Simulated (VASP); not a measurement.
VASP runs on SnSe2 (atoms displaced from the space group 164 structure) share one base input (PBE GGA, plane waves, VASP's PBE PAW potentials (set 64)) and change the settings named in each case.

File POSCAR:
```
SnSe2
1
    1.9529130000    -3.3806500000     0.0000000000
    1.9529130000     3.3806500000     0.0000000000
    0.0000000000     0.0000000000     6.2681320000
Sn Se
1 2
Direct
  0.0000000000   0.0000000000   0.0000000000
  0.3333330000   0.6666670000   0.2500000000
  0.6759680000   0.3426340000   0.7500000000
```

File KPOINTS:
```
Automatic mesh
0
Gamma
6 6 3
0 0 0
```

INCAR:
```
ALGO=Normal
EDIFF=1E-6
ENCUT=400
GGA=PE
ISIF=2
ISMEAR=0
LASPH=.TRUE.
LCHARG=.FALSE.
LMAXMIX=4
LREAL=.FALSE.
LWAVE=.FALSE.
NELM=100
PREC=Accurate
SIGMA=0.05
SYSTEM=SnSe2
```

POTCAR, in this order: Sn_d Se (PBE.64 set). Program: vasp_std.

| change | E(σ→0) (eV/atom) | largest force (eV/Å) |
|---|---|---|
| base run | -3.9450 | 0.151 |
| ENCUT = 520, POTCAR Sn Se (PBE.64 set) | -3.9538 | [?] |
| ENCUT = 520, POTCAR Sn_d Se_GW (PBE.64 set) | -3.9469 | 0.149 |
| ENCUT = 520 | -3.9451 | 0.151 |
| ENCUT = 800 | -3.9451 | 0.151 |

Task: Complete the blanks.

Result: 
- ENCUT = 520, POTCAR Sn Se (PBE.64 set), largest force (eV/Å): 0.138

Energies of different potentials or functionals have different zeros. Unless said otherwise, spin-orbit coupling is left out, though it shifts the bands of the heavy elements here.

Left out are runs that ran out of time, are held back, or changed the cell or the kind of run, fixed moments of cells without a moment, rows past the twelfth, gaps on odd meshes, pressures of charged cells and columns that move by less than the noise.

The compound is SnSe2 in the 1T layered structure. The cell was not relaxed at this level, it is distorted from the ideal structure.
